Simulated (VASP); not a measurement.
**From VASP inputs to the unnamed code: Li$_{3}$Bi (strained cubic alkali pnictide (D0_3 / full Heusler))**

INCAR

```
PREC = Accurate
ISMEAR = -1
SIGMA = 0.02
EDIFF = 1E-7
NSW = 0
ISIF = 2
GGA = PE
LASPH = .TRUE.
LWAVE = .FALSE.
ENCUT = 520
LREAL = .FALSE.
NBANDS = 20
LCHARG = .FALSE.
NELM = 120
IBRION = -1
```

KPOINTS

```
KPOINTS created by Atomic Simulation Environment
0
Gamma
6 6 6
0 0 0
```

KPOINTS_OPT

```
special points
7
Reciprocal
0.0000000000 0.0000000000 0.0000000000 1
0.5000000000 0.0000000000 0.5000000000 1
0.6250000000 0.2500000000 0.6250000000 1
0.3750000000 0.3750000000 0.7500000000 1
0.5000000000 0.5000000000 0.5000000000 1
0.5000000000 0.2500000000 0.7500000000 1
0.0750000000 0.0750000000 0.1500000000 1
```

POSCAR

```
Li Bi
 1.0000000000000000
     0.0000000000000000    3.1509932063999999    3.5915902385999998
     3.1509932063999999    0.0000000000000000    3.5915902385999998
     3.1509932063999999    3.1509932063999999    0.0000000000000000
 Li  Bi
   3   1
Cartesian
  1.5754966032000004  1.5754966032000004  1.7957951192999999
  4.7264898096000012  4.7264898096000012  5.3873853578999995
  3.1509932064000008  3.1509932064000008  3.5915902385999998
  0.0000000000000000  0.0000000000000000  0.0000000000000000
```

VASP ran with the recommended PBE PAW datasets (24 valence electrons in the cell).

**Question.** Write an unnamed-code input for this cell and level of theory.

**Answer.** 

```yaml
crystal:
  lattice:
    - [0.0, 3.1509932064, 3.5915902386]
    - [3.1509932064, 0.0, 3.5915902386]
    - [3.1509932064, 3.1509932064, 0.0]
  atoms:
    - { symbol: Li, position: [0.25, 0.25, 0.25] }
    - { symbol: Li, position: [0.75, 0.75, 0.75] }
    - { symbol: Li, position: [0.5, 0.5, 0.5] }
    - { symbol: Bi, position: [0.0, 0.0, 0.0] }
kpoints:
  mp_grid: { grid: [6, 6, 6] }
  band_path:
    path:
      - [0.0, 0.0, 0.0]
      - [0.5, 0.0, 0.5]
      - [0.625, 0.25, 0.625]
      - [0.375, 0.375, 0.75]
      - [0.5, 0.5, 0.5]
      - [0.5, 0.25, 0.75]
      - [0.075, 0.075, 0.15]
    npoints: 1
hamiltonian:
  xc: pbe
scf:
  occupations: { method: fermi_dirac, width: 0.02 }
  n_extra_bands: 5
output:
  forces: true
  stress: true
  eigenvalues: true
```

Other inputs would serve too.

```csv
,VASP,unnamed code
gap between bands v and c,0.14 eV,0.13 eV
least direct gap,1.25 eV,1.24 eV
pressure,2.1 GPa,2.3 GPa
```

Datasets and cutoffs are each program's own. VASP's cell holds 24 valence electrons and the unnamed code's 24. The unnamed code's stress includes a Pulay correction; VASP's doesn't.

The PBE single point behind this (4 atoms in its input) took 73 s of wall time on one MPI rank of Intel Xeon Platinum 8488C. Command: `mpirun -np 1 vasp_std`. The host was shared with other jobs, which can slow a run.
